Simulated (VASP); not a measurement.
MoSe$_{2}$ (space group R3m): the band gap from VASP (plane waves, PAW) at several levels of theory. Gaps are without spin-orbit coupling. Each level names its cell: its own relaxed one, PBE's, or the starting one. A gap is the smallest over the k-mesh and a band path; hybrids may have named points in place of the path, and GW has the mesh alone. Without a dispersion term in the relaxation, distances and binding between the weakly bound layers, chains or molecules are unreliable, and so is what depends on them. mBJ is a potential without an energy functional, so only the levels count. The two rows differ in cell as well as in level: PBE's cell has 67.4 Å³ per formula unit and PBEsol's 60.5 Å³, mostly from wider spacing of the layers, so the difference in gap isn't the effect of the potential alone.

```json
[
 {"level": "PBEsol (own cell)", "band gap (eV)": "0.88"},
 {"level": "mBJ (TB09) (PBE cell)", "band gap (eV)": "1.38"}
]
```

The cell of the PBEsol (own cell) run:

MoSe2 is taken in the trigonal space group R3m, hexagonal axes (No. 160), Pearson symbol hR3. Cell: a = b = 3.2721 Å, c = 19.5751 Å, α = β = 90.00°, γ = 120.00°. Mo on 3a is surrounded by 6 Se at 2.517 to 2.519 Å (trigonal prismatic). Se1 on 3a has 3 Mo at 2.517 Å (trigonal pyramidal). Se2 on 3a sees 3 Mo at 2.519 Å (trigonal pyramidal). (Neighbours: up to the widest gap in distance over summed covalent radii, below 1.35, at either atom; cation-cation and far metal-metal contacts left out.)
(The calculation used a cell of 3 atoms; values per cell refer to that cell.)

Only levels that ran to the end are used. Left out are those held back, those with too coarse a band path, GW runs whose mesh misses a band edge, hybrids' fits of cells that aren't cubic and levels without matching references; a question may draw on a part of the rest.

The structure comes from a computed database's MoSe2 entry (R3m); how it stands against other phases isn't given here.
